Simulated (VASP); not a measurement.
Output of a VASP run:

OSZICAR:
```
       N       E                     dE             d eps       ncg     rms          rms(c)
DAV:   1     0.663134874897E+02    0.66313E+02   -0.60920E+03   384   0.949E+02
DAV:   2    -0.516581228602E+01   -0.71479E+02   -0.66439E+02   476   0.190E+02
DAV:   3    -0.914892805082E+01   -0.39831E+01   -0.39595E+01   552   0.419E+01
DAV:   4    -0.936252476159E+01   -0.21360E+00   -0.21342E+00   604   0.919E+00
DAV:   5    -0.936544077608E+01   -0.29160E-02   -0.29159E-02   520   0.103E+00    0.150E+01
DAV:   6    -0.922805084291E+01    0.13739E+00   -0.23486E-01   476   0.265E+00    0.910E+00
DAV:   7    -0.920982130676E+01    0.18230E-01   -0.22840E-01   572   0.294E+00    0.919E-01
DAV:   8    -0.920573032063E+01    0.40910E-02   -0.30049E-02   476   0.828E-01    0.250E-01
DAV:   9    -0.920587921771E+01   -0.14890E-03   -0.10073E-03   500   0.228E-01    0.818E-02
DAV:  10    -0.920591071628E+01   -0.31499E-04   -0.69056E-05   592   0.552E-02    0.255E-02
DAV:  11    -0.920591459711E+01   -0.38808E-05   -0.39528E-06   492   0.151E-02    0.120E-02
DAV:  12    -0.920591462072E+01   -0.23609E-07   -0.37687E-07   320   0.398E-03
   1 F= -.92059146E+01 E0= -.92059146E+01  d E =-.920591E+01
       N       E                     dE             d eps       ncg     rms          rms(c)
DAV:   1    -0.992670239922E+01   -0.72079E+00   -0.16251E+01   464   0.321E+01    0.680E+00
DAV:   2    -0.942134863261E+01    0.50535E+00   -0.12499E+00   464   0.103E+01    0.270E+00
DAV:   3    -0.924199847965E+01    0.17935E+00   -0.58990E-01   664   0.521E+00    0.169E+00
DAV:   4    -0.925012688572E+01   -0.81284E-02   -0.14082E-02   616   0.874E-01    0.824E-01
DAV:   5    -0.925471977760E+01   -0.45929E-02   -0.62693E-03   636   0.380E-01    0.373E-01
DAV:   6    -0.925641067550E+01   -0.16909E-02   -0.40476E-03   632   0.353E-01    0.105E-01
DAV:   7    -0.925643855795E+01   -0.27882E-04   -0.15080E-04   476   0.102E-01    0.597E-02
DAV:   8    -0.925643171174E+01    0.68462E-05   -0.65994E-06   476   0.202E-02    0.329E-02
DAV:   9    -0.925643065881E+01    0.10529E-05   -0.23076E-06   536   0.903E-03    0.103E-02
DAV:  10    -0.925643075189E+01   -0.93071E-07   -0.21142E-07   256   0.454E-03
   2 F= -.92564308E+01 E0= -.92564308E+01  d E =-.505161E-01
       N       E                     dE             d eps       ncg     rms          rms(c)
DAV:   1    -0.926743731056E+01   -0.11007E-01   -0.24420E-01   440   0.398E+00    0.911E-01
DAV:   2    -0.926042891588E+01    0.70084E-02   -0.21579E-02   484   0.128E+00    0.455E-01
DAV:   3    -0.925783773335E+01    0.25912E-02   -0.41160E-03   652   0.445E-01    0.381E-01
DAV:   4    -0.925755443051E+01    0.28330E-03   -0.13551E-03   676   0.222E-01    0.177E-01
DAV:   5    -0.925761271856E+01   -0.58288E-04   -0.46455E-04   676   0.122E-01    0.245E-02
DAV:   6    -0.925761381801E+01   -0.10994E-05   -0.79817E-06   432   0.222E-02    0.163E-02
DAV:   7    -0.925761371549E+01    0.10252E-06   -0.40019E-07   308   0.610E-03
   3 F= -.92576137E+01 E0= -.92576137E+01  d E =-.516991E-01
```

**OUTCAR**
```
------------------------ aborting loop because EDIFF is reached ----------------------------------------
  FORCE on cell =-STRESS in cart. coord.  units (eV):
  Direction    XX          YY          ZZ          XY          YZ          ZX
  --------------------------------------------------------------------------------------
  Total        0.0013828      0.0013828      0.0013828      0.0000000     -0.0000000      0.0000000
  in kB        0.0317616      0.0317616      0.0317616      0.0000000     -0.0000000      0.0000000
  external PRESSURE =       0.0317616 kB  Pullay stress =       0.0000000 kB
  volume of cell :       69.75
      direct lattice vectors                 reciprocal lattice vectors
    -0.000000000  3.267232987  3.267232987    -0.153034694  0.153034694  0.153034694
     3.267232987 -0.000000000  3.267232987     0.153034694 -0.153034694  0.153034694
     3.267232987  3.267232987  0.000000000     0.153034694  0.153034694 -0.153034694
 POSITION                                       TOTAL-FORCE (eV/Angst)
 -----------------------------------------------------------------------------------
      0.00000      0.00000      0.00000        -0.000000      0.000000      0.000000
      3.26723      3.26723      3.26723         0.000000     -0.000000     -0.000000
 -----------------------------------------------------------------------------------
    total drift:                                0.000000     -0.000000     -0.000000
  FREE ENERGIE OF THE ION-ELECTRON SYSTEM (eV)
  ---------------------------------------------------
  free  energy   TOTEN  =        -9.2576137155 eV

  energy  without entropy=       -9.2576137155  energy(sigma->0) =       -9.25761372

 reached required accuracy - stopping structural energy minimisation
```
(Selected blocks of OUTCAR.)

POSCAR:
```
SrTe
1
    0.0000000000     3.3558350000     3.3558350000
    3.3558350000     0.0000000000     3.3558350000
    3.3558350000     3.3558350000     0.0000000000
Sr Te
1 1
Direct
  0.0000000000   0.0000000000   0.0000000000
  0.5000000000   0.5000000000   0.5000000000
```

**Question.** Write an INCAR and KPOINTS that could have produced this output.

**Answer.** One answer among several that fit: the input of the run itself, LDA (Ceperley-Alder, Perdew-Zunger), plane waves, VASP's LDA PAW potentials (set 64).

KPOINTS:
```
Automatic mesh
0
Gamma
6 6 6
0 0 0
```

**INCAR**
```
SYSTEM = SrTe
PREC = Accurate; ENCUT = 400; LREAL = .FALSE.
LASPH = .TRUE.
EDIFF = 1E-6; NELM = 100; ALGO = Normal
LMAXMIX = 4
ISMEAR = 0; SIGMA = 0.05
IBRION = 2; NSW = 60; ISIF = 3
EDIFFG = -0.01
LWAVE = .FALSE.; LCHARG = .FALSE.
```

POTCAR, in this order: Sr_sv Te (LDA.64 set). Program: vasp_std.

Energy and stress use the plane-wave basis of the starting cell.

The structure comes from a computed database's SrTe entry (Fm-3m); how it stands against other phases isn't given here. This run relaxes it. Symmetry was kept, so distortions that lower it aren't found.
